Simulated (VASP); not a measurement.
The cell holds one CsI (CsCl type) (110) slab, with vacuum along c, ions free to move until forces fall under 0.03 eV/Å, no reconstruction beyond this cell, dipole correction on. Ionisation potential and electron affinity count from the cell's own band edges, surface states included.

Data:

```yaml
crystal:
  lattice:
    - [4.67093, 0.00000, 0.00000]
    - [0.00000, 6.60570, 0.00000]
    - [0.00000, 0.00000, 31.84554]
  atoms:
    - { symbol: Cs, position: [0.00000, 0.50000, 0.29460] }
    - { symbol: Cs, position: [0.00000, 0.00000, 0.39538] }
    - { symbol: Cs, position: [0.00000, 0.50000, 0.50000] }
    - { symbol: Cs, position: [0.00000, 0.00000, 0.60462] }
    - { symbol: Cs, position: [0.00000, 0.50000, 0.70540] }
    - { symbol: I, position: [0.50000, 0.00000, 0.29215] }
    - { symbol: I, position: [0.50000, 0.50000, 0.39547] }
    - { symbol: I, position: [0.50000, 0.00000, 0.50000] }
    - { symbol: I, position: [0.50000, 0.50000, 0.60453] }
    - { symbol: I, position: [0.50000, 0.00000, 0.70785] }
```

Level of theory: PBE GGA, VASP's PBE PAW potentials (set 64) (plane waves; VASP). Run with 400 eV cut-off, 5×3×1 Γ-centred mesh, Gaussian smearing of 0.050 eV, potentials Cs_sv I.

Slab and bulk use different k-meshes, so the surface energy is good to a few per cent at best. Unless said otherwise, spin-orbit coupling is left out, though it shifts the bands of the heavy elements here.

### Question
Predict its surface energy, ionisation potential, electron affinity, band gap (on the k-mesh).

### Answer

The surface energy is 0.10 J/m^2 and the ionisation potential is 4.93 eV. The electron affinity is 1.61 eV and the band gap (on the k-mesh) comes out as 3.33 eV.

The cell is a thin slab with vacuum, built from CsI (CsCl type): (110) face.
